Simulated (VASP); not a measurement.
# Mg2P2O7 (P1) in VASP: single point with r2SCAN

Aim: the single point of Mg2P2O7 with r2SCAN.

All numbers are computed with VASP 6.6.1; they aren't measurements. Logs are shortened: lines on timing, memory, paths and dates and some standing lists are left out, and cuts for length are marked.

**1. Starting point**

The typed cell holds 11 atoms: a = 5.310 Å, b = 5.209 Å, c = 4.448 Å, α = 82.92°, β = 79.11°, γ = 106.38°.

The cell was built by a generator and needn't be a form met in nature.

**2. Single point, r2SCAN**

Contents of POSCAR:

```
Mg2P2O7
1.0
    3.1918296200      4.2415055200     -0.1162103400
    3.1105027300     -4.1777597000      0.0467132000
    1.1122971500      0.0968524900     -4.3058976200
O Mg P
7 2 2
Direct
    0.0055970000      0.9979340000      0.0059660000
    0.4080760000      0.0787820000      0.2745660000
    0.9271650000      0.6125010000      0.6997790000
    0.6422090000      0.9647820000      0.7175800000
    0.0657730000      0.3812690000      0.3065460000
    0.4051540000      0.3982050000      0.7862870000
    0.5935860000      0.5961030000      0.2592160000
    0.3172320000      0.7053290000      0.4957660000
    0.6861470000      0.2879150000      0.4947580000
    0.2139090000      0.2235770000      0.1334730000
    0.7836620000      0.7839130000      0.8961780000
```

Contents of INCAR.step1:

```
PREC = Accurate
ENCUT = 520
ISMEAR = -1
SIGMA = 0.1
LREAL = F
LASPH = T
NELM = 100
NBANDS = 39
GGA = PE
ALGO = Normal
EDIFF = 1E-4
LWAVE = T
LCHARG = F
```

Contents of INCAR.step2:

```
PREC = Accurate
ENCUT = 520
EDIFF = 1E-7
ISMEAR = -1
SIGMA = 0.1
LREAL = F
LASPH = T
NELM = 100
ALGO = Normal
ISIF = 2
LWAVE = F
LCHARG = T
METAGGA = R2SCAN
LMIXTAU = T
LELF = T
LVHAR = T
NBANDS = 39
ISTART = 1
```

Contents of KPOINTS:

```
Automatic mesh
0
Gamma
  4 4 4
```

Potentials or basis: VASP PAW PBE potentials, release 64 (O, Mg, P).

Run with:

```bash
$ cat potpaw_PBE.64/O/POTCAR potpaw_PBE.64/Mg/POTCAR potpaw_PBE.64/P/POTCAR > POTCAR
$ cp INCAR.step1 INCAR
$ mpirun -np 1 vasp_std > vasp.out
$ cp INCAR.step2 INCAR
$ mpirun -np 1 vasp_std > vasp.out
```

OUTCAR:

```text
PREC = Accurate
   ENCUT = 520
   EDIFF = 1E-7
   ISMEAR = -1
   LREAL = F
   LASPH = T
   NELM = 100
   ISIF = 2
   METAGGA = R2SCAN
   ISTART = 1

 ion  position               nearest neighbor table
   1  0.006  0.998  0.006-  11 1.58  10 1.61
   2  0.408  0.079  0.275-  10 1.61   8 1.95   9 2.06
   3  0.927  0.613  0.700-  11 1.57   8 1.99   9 2.22
   4  0.642  0.965  0.718-  11 1.59   9 1.77   8 2.33
   5  0.066  0.381  0.307-  10 1.48   9 1.93   8 2.20
   6  0.405  0.398  0.786-  10 1.67   9 2.04   8 2.14
   7  0.594  0.596  0.259-  11 1.74   8 1.90   9 2.04
   8  0.317  0.705  0.496-   7 1.90   2 1.95   3 1.99   6 2.14   5 2.20   4 2.33   9 3.11  10 3.12
                            11 3.17  10 3.21  11 3.21  11 3.28   9 3.31   9 3.44
   9  0.686  0.288  0.495-   4 1.77   5 1.93   7 2.04   6 2.04   2 2.06   3 2.22  10 3.08   8 3.11
                            10 3.19  11 3.21  11 3.30   8 3.31   8 3.44
  10  0.214  0.224  0.133-   5 1.48   2 1.61   1 1.61   6 1.67   9 3.08   8 3.12   9 3.19   8 3.21

  11  0.784  0.784  0.896-   3 1.57   1 1.58   4 1.59   7 1.74   8 3.17   8 3.21   9 3.21   8 3.28
                             9 3.30

  LATTYP: Found a triclinic cell.
 ALAT       =     5.3095809856
 B/A-ratio  =     1.5860449620
 C/A-ratio  =     2.3023484354
 COS(alpha) =     0.0049901295
 COS(beta)  =     0.5596838091
 COS(gamma) =     0.8048821129

  Lattice vectors:

 A1 = (   3.1918296200,   4.2415055200,  -0.1162103400)
 A2 = (   0.0813268900,   8.4192652200,  -0.1629235400)
 A3 = (  11.4923675500,   0.0306391500,   4.1669033400)

Analysis of symmetry for initial positions (statically):
=====================================================================
 Subroutine PRICEL returns:
 Original cell was already a primitive cell.

 Routine SETGRP: Setting up the symmetry group for a
 triclinic supercell.

 Subroutine GETGRP returns: Found  1 space group operations
 (whereof  1 operations were pure point group operations)
 out of a pool of  2 trial point group operations.

The static configuration has the point symmetry C_1 .

Analysis of symmetry for dynamics (positions and initial velocities):
=====================================================================
 Subroutine PRICEL returns:
 Original cell was already a primitive cell.

 Routine SETGRP: Setting up the symmetry group for a
 triclinic supercell.

 Subroutine GETGRP returns: Found  1 space group operations
 (whereof  1 operations were pure point group operations)
 out of a pool of  2 trial point group operations.

The dynamic configuration has the point symmetry C_1 .

 Subroutine INISYM returns: Found  1 space group operations
 (whereof  1 operations are pure point group operations),
 and found     1 'primitive' translations

----------------------------------------------------------------------------------------

                                     Primitive cell

  volume of cell :     113.8574

  direct lattice vectors                    reciprocal lattice vectors
     3.191829620  4.241505520 -0.116210340     0.157956210  0.118090408  0.043459369
     3.110502730 -4.177759700  0.046713200     0.160307854 -0.119574422  0.038721053
     1.112297150  0.096852490 -4.305897620    -0.002523899 -0.004484322 -0.232992452

  length of vectors
     5.309580986  5.208750855  4.448296266     0.201951047  0.203705597  0.233049269

  position of ions in fractional coordinates (direct lattice)
     0.005597000  0.997934000  0.005966000
     0.408076000  0.078782000  0.274566000
     0.927165000  0.612501000  0.699779000
     0.642209000  0.964782000  0.717580000
     0.065773000  0.381269000  0.306546000
     0.405154000  0.398205000  0.786287000
     0.593586000  0.596103000  0.259216000
     0.317232000  0.705329000  0.495766000
     0.686147000  0.287915000  0.494758000
     0.213909000  0.223577000  0.133473000
     0.783662000  0.783913000  0.896178000

  ion indices of the primitive-cell ions
   primitive index   ion index
                 1           1
                 2           2
                 3           3
                 4           4
                 5           5
                 6           6
                 7           7
                 8           8
                 9           9
                10          10
                11          11

----------------------------------------------------------------------------------------

 KPOINTS: Automatic mesh

Automatic generation of k-mesh.
 Grid dimensions read from file:
 generate k-points for:    4    4    4

 Generating k-lattice:

  Cartesian coordinates                     Fractional coordinates (reciprocal lattice)
     0.039489052  0.029522602  0.010864842     0.250000000  0.000000000  0.000000000
     0.040076963 -0.029893605  0.009680263    -0.000000000  0.250000000  0.000000000
    -0.000630975 -0.001121080 -0.058248113     0.000000000 -0.000000000  0.250000000

  Length of vectors
     0.050487762  0.050926399  0.058262317

  Shift w.r.t. Gamma in fractional coordinates (k-lattice)
     0.000000000  0.000000000  0.000000000

 Subroutine IBZKPT returns following result:
 ===========================================

 Found     36 irreducible k-points:

 Following reciprocal coordinates:
            Coordinates               Weight
  0.000000  0.000000  0.000000      1.000000
  0.250000 -0.000000  0.000000      2.000000
  0.500000 -0.000000  0.000000      1.000000
 -0.000000  0.250000 -0.000000      2.000000
  0.250000  0.250000  0.000000      2.000000
  0.500000  0.250000  0.000000      2.000000
[... 16 lines left out ...]
 -0.000000 -0.250000  0.250000      2.000000
  0.250000 -0.250000  0.250000      2.000000
 [... further k-points ...]
   k-points           NKPTS =     36   k-points in BZ     NKDIM =     36   number of bands    NBANDS=     39
   number of dos      NEDOS =    301   number of ions     NIONS =     11
   total plane-waves  NPLWV =  57600
   dimension x,y,z NGX =    40 NGY =   40 NGZ =   36
   dimension x,y,z NGXF=    80 NGYF=   80 NGZF=   72
   ions per type =               7   2   2
   NGX,Y,Z   is equivalent  to a cutoff of  12.52, 12.77, 13.45 a.u.
   NGXF,Y,Z  is equivalent  to a cutoff of  25.05, 25.53, 26.91 a.u.
 SYSTEM =  unknown system
   PREC   = accura    normal or accurate (medium, high low for compatibility)
   ISTART =      1    job   : 0-new  1-cont  2-samecut
   ICHARG =      0    charge: 1-file 2-atom 10-const
   ISPIN  =      1    spin polarized calculation?
   LNONCOLLINEAR =      F non collinear calculations
   LSORBIT =      F    spin-orbit coupling
   LASPH  =      T    aspherical Exc in radial PAW
   ENCUT  =  520.0 eV  38.22 Ry    6.18 a.u.   9.87  9.68  8.27*2*pi/ulx,y,z
   NELM   =    100;   NELMIN=  2; NELMDL=  0     # of ELM steps
   EDIFF  = 0.1E-06   stopping-criterion for ELM
   LREAL  =      F    real-space projection
   EDIFFG = 0.1E-05   stopping-criterion for IOM
   NSW    =      0    number of steps for IOM
   IBRION =     -1    ionic relax: 0-MD 1-quasi-New 2-CG
   NFREE  =      0    steps in history (QN), initial steepest desc. (CG)
   ISIF   =      2    stress and relaxation
   ISYM   =      2    0-nonsym 1-usesym 2-fastsym
   POTIM  = 0.5000    time-step for ionic-motion
   TEBEG  =    0.0;   TEEND  =   0.0 temperature during run
   PSTRESS=    0.0 pullay stress
   NELECT =      56.0000    total number of electrons
   NUPDOWN=      -1.0000    fix difference up-down
   EMIN   =  10.00;   EMAX   =-10.00  energy-range for DOS
   EFERMI =   0.00;   METHOD = LEGACY
   ISMEAR =    -1;   SIGMA  =   0.10  broadening in eV -4-tet -1-fermi 0-gaus
   EFERMI_NEDOS =   21; number of points for ismear=-14 and -15
   IALGO  =     38    algorithm
   IMIX   =      4    mixing-type and parameters
     AMIX     =   0.40;   BMIX     =  1.00
     AMIX_MAG =   1.60;   BMIX_MAG =  1.00
  volume/ion in A,a.u.               =      10.35        69.85
  Fermi-wavevector in a.u.,A,eV,Ry     =   1.292262  2.442020 22.720913  1.669940
  Thomas-Fermi vector in A             =   2.423980
   LORBIT       =      0    0 simple, 1 ext, 2 COOP (PROOUT), +10 PAW based schemes
   METAGGA = R2SCAN    functional components
   LHFCALC =     F    Hartree Fock is set to
   AEXX    =    0.0000 exact exchange contribution
   IVDW    =     0    specifies the selected vdW correction
   LEPSILON=     F    determine dielectric tensor
   LRPA    =     F    only Hartree local field effects (RPA)
 non-spin polarized calculation
  energy-cutoff  :      520.00
  volume of cell :      113.86
 maximum number of plane-waves:      3083
   NGX = 19   NGY = 19   NGZ = 17

 number of electron      56.0000002 magnetization

 Free energy of the ion-electron system (eV)
  ---------------------------------------------------
  ext. energy  EPLUGINS =         0.00000000
  ---------------------------------------------------
  free energy    TOTEN  =       -96.18763931 eV

  energy without entropy =      -96.18763931  energy(sigma->0) =      -96.18763931

 E-fermi :   5.2577     XC(G=0): -10.9950

 val. band max:        2.9356113598   @ k =   0.0000  -0.0000   0.5000
 cond. band min:       7.8948814058   @ k =   0.0000   0.0000   0.0000
 fundamental gap:      4.9592700460
 Fermi energy:         5.2576770746

 k-point     1 :       0.0000    0.0000    0.0000
  band No.  band energies     occupation
      1     -19.9512      2.00000
      2     -18.1673      2.00000
      3     -17.2654      2.00000
      4     -16.6940      2.00000
      5     -16.2885      2.00000
      6     -15.4353      2.00000
[... 31 lines left out ...]
     38      14.5864      0.00000
     39      15.7892      0.00000

 k-point     2 :       0.2500   -0.0000    0.0000
  band No.  band energies     occupation
      1     -19.8862      2.00000
      2     -18.2805      2.00000
      3     -17.3513      2.00000
      4     -16.6129      2.00000
      5     -16.2810      2.00000
      6     -15.4440      2.00000
[... 913 lines left out ...]
     38      14.7576      0.00000
     39      15.2825      0.00000

 k-point    24 :       0.2500   -0.2500    0.2500
  band No.  band energies     occupation
      1     -19.8375      2.00000
      2     -18.2540      2.00000
      3     -17.2757      2.00000
      4     -16.6202      2.00000
      5     -16.3264      2.00000
      6     -15.5155      2.00000
[... 31 lines left out ...]
     38      14.1818      0.00000
     39      15.0550      0.00000

 [... further k-points ...]
[... 5 lines left out ...]
  --------------------------------------------------------------------------------------
  -------------------------------------------------------------------------------------
  Total        0.8472201     -4.3707165     -6.3177363     -2.0950999      3.7090992     -1.1386408
  in kB       11.9219041    -61.5038082    -88.9018636    -29.4818071     52.1936683    -16.0227159
  external PRESSURE =     -46.1612559 kB  Pullay stress =       0.0000000 kB

 VOLUME and BASIS-vectors are now :
 -----------------------------------------------------------------------------
  energy-cutoff  :      520.00
  volume of cell :      113.86
      direct lattice vectors                 reciprocal lattice vectors
     3.191829620  4.241505520 -0.116210340     0.157956210  0.118090408  0.043459369
     3.110502730 -4.177759700  0.046713200     0.160307854 -0.119574422  0.038721053
     1.112297150  0.096852490 -4.305897620    -0.002523899 -0.004484322 -0.232992452

 POSITION                                       TOTAL-FORCE (eV/Angst)
 -----------------------------------------------------------------------------------
      3.12858     -4.14481      0.02028         0.561314      0.312048     -0.705828
      1.85296      1.42832     -1.22600        -1.678254     -3.363781      0.422516
      5.64290      1.44147     -3.09231         1.239223     -2.689096     -1.976990
      5.84894     -1.23719     -3.11939        -1.906571      4.802605     -2.832736
      1.73684     -1.28418     -1.30979         0.066689      0.413034      0.046050
      3.40639      0.13101     -3.41415        -2.008806     -1.150638     -3.980985
      4.03713      0.05243     -1.15729         2.938814      0.165181      5.931661
      3.75792     -1.55314     -2.13864        -0.424463      0.571632     -1.094524
      3.63594      1.75538     -2.19667         1.357548     -3.044792      0.585194
      1.52666     -0.01383     -0.58914         2.320177      4.376296      5.717599
      5.93650      0.13570     -3.91330        -2.465669     -0.392490     -2.111958
 -----------------------------------------------------------------------------------
    total drift:                                0.000122      0.001196     -0.000694

  FREE ENERGIE OF THE ION-ELECTRON SYSTEM (eV)
  ---------------------------------------------------
  free  energy   TOTEN  =       -96.1876393058 eV

  energy  without entropy=      -96.1876393057  energy(sigma->0) =      -96.18763931
```

Run time: 7.9 min. Hardware: 1 thread of Intel Xeon 6975P-C, shared host; peak memory 0.32 GiB.

What came out:

```yaml
Free_energy: -96.1876 eV
Pressure: -4.6 GPa
Largest_force: 7.565 eV/Å
Band_gap_on_the_k_mesh: 4.96 eV, indirect (least direct gap 5.08 eV)
```

Forces in eV/Å, atoms in the order of the input:
```
O    0.561  0.312 -0.706
O   -1.678 -3.364  0.423
O    1.239 -2.689 -1.977
O   -1.907  4.803 -2.833
O    0.067  0.413  0.046
O   -2.009 -1.151 -3.981
O    2.939  0.165  5.932
Mg  -0.424  0.572 -1.095
Mg   1.358 -3.045  0.585
P    2.320  4.376  5.718
P   -2.466 -0.392 -2.112
```

Caveat: the PAW data sets were made with another functional, which shifts forces and pressure a little. r2SCAN opens gaps a little over a GGA but as a rule still falls short of measured ones.
